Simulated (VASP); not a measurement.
# SiH₃F: convergence, molecular dynamics at constant energy

SiH₃F, molecule in box, 5 atoms in the cell. PBE, molecular dynamics; PAW potentials F, Si, H (PBE set). VASP 6.6.1.

Wanted: spread of the conserved energy within 1 meV/atom.

Ensemble: NVE; Temperature set (K): 600; Hydrogen mass (amu): natural.

POSCAR:
```
SiH3F
1.0
   12.0000000000      0.0000000000      0.0000000000
    0.0000000000     12.0000000000      0.0000000000
    0.0000000000      0.0000000000     12.0000000000
F Si H
1 1 3
Direct
    0.4112875000      0.5163375000      0.5987375000
    0.5211125000      0.5011625000      0.5246791700
    0.4868541700      0.4867208300      0.4069291700
    0.5815541700      0.4012791700      0.5648708300
    0.5908791700      0.6022208300      0.5375208300
```

## Time step (fs)

| Time step (fs) | Spread of the conserved energy (meV/atom) | Time (s) |
|---|---|---|
| 3 | 11.7 | 54 |
| 2 | 4.1 | 70 |
| 1.5 | 2.2 | 81 |
| 1 | 1.0 | 91 |
| 0.75 | 0.5 | 103 |
| 0.5 | 0.2 | 141 |
| 0.25 (reference) | 0.1 | 249 |

Chosen: 1, the loosest value from which every tighter one stays within the tolerance.

## All choices together

| Input | Spread of the conserved energy (meV/atom) | Time (s) |
|---|---|---|
| chosen settings | 1.0 | 91 |
| reference settings throughout | 0.1 | 249 |

The tolerance is met.

## The input

INCAR:
```
GGA = PE ; PREC = Normal
ENCUT = 400 ; EDIFF = 1E-6
NELMIN = 4 ; NELM = 60
ALGO = Normal ; LREAL = Auto
LASPH = T ; ISMEAR = 0
SIGMA = 0.05 ; ISYM = 0
LWAVE = F ; LCHARG = F
IBRION = 0 ; NSW = 40
POTIM = 1.0 ; TEBEG = 600
MDALGO = 1 ; ANDERSEN_PROB = 0.0
ISIF = 0 ; RANDOM_SEED = 861095 0 0
NCORE = 4
```

KPOINTS:
```
k-points
0
Gamma
  1 1 1
```

Commands:
```
cat potpaw_PBE.64/F/POTCAR potpaw_PBE.64/Si/POTCAR potpaw_PBE.64/H/POTCAR > POTCAR
mpirun -np 4 vasp_gam > vasp.out
```

Limits: 40 fs of 5 atoms are too short for converged averages.

The chosen input took VASP 6.6.1 91 s on 4 cores (AMD EPYC 9R45 (Zen 5)), a shared host.

## An input that fails: time step far too long

It runs to its end, but gives no usable result.

Changed tags against the starting input:
```
- NSW = 80
- POTIM = 0.5
+ NSW = 20
+ POTIM = 5
```
